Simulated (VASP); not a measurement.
ZrO₂ (fluorite) is relaxed at rising pressure, each step from the one before. Symmetry mostly holds the structure type, and other phases were not tried. The k-mesh is the same at all pressures shown.

Given:

Space group Fm-3m (No. 225); a = 5.092 Å, b = 5.092 Å, c = 5.092 Å, α = 90.00°, β = 90.00°, γ = 90.00°

```json
[
 {"atom": "Zr", "site": "4a", "symmetry": "m-3m", "x": "0.0000", "y": "0.0000", "z": "0.0000"},
 {"atom": "O", "site": "8c", "symmetry": "-43m", "x": "0.2500", "y": "0.2500", "z": "0.2500"}
]
```
(The calculation used a cell of 3 atoms; values per cell refer to that cell.)

These are r2SCAN meta-GGA, VASP's PBE PAW potentials (set 64) (plane waves; VASP 6.6.1) values and carry that method's errors. Run with 620 eV cut-off, 8×8×8 Γ-centred mesh, Gaussian smearing of 0.050 eV, potentials Zr_sv O.

```csv
P (GPa),V (Å³/atom),H − H(0) (eV/atom),space group,gap on the mesh (eV),k-mesh
0,11.00,0.000,Fm-3m,3.87,8×8×8
5,10.79,0.340,Fm-3m,3.93,8×8×8
10,(withheld),(withheld),Fm-3m,3.98,8×8×8
20,(withheld),(withheld),Fm-3m,4.07,8×8×8
30,10.00,1.960,Fm-3m,4.16,8×8×8
45,9.63,2.879,Fm-3m,4.26,8×8×8
```

Q: Fill in the missing entries.

A: 
- 20, V (Å³/atom): 10.28
- 20, H − H(0) (eV/atom): 1.327
- 10, V (Å³/atom): 10.60
- 10, H − H(0) (eV/atom): 0.675

Pressures at which the relaxation failed are left out.

The compound is ZrO2 in the fluorite structure, the high-temperature cubic form, which is unstable at 0 K; the monoclinic form is the stable one.
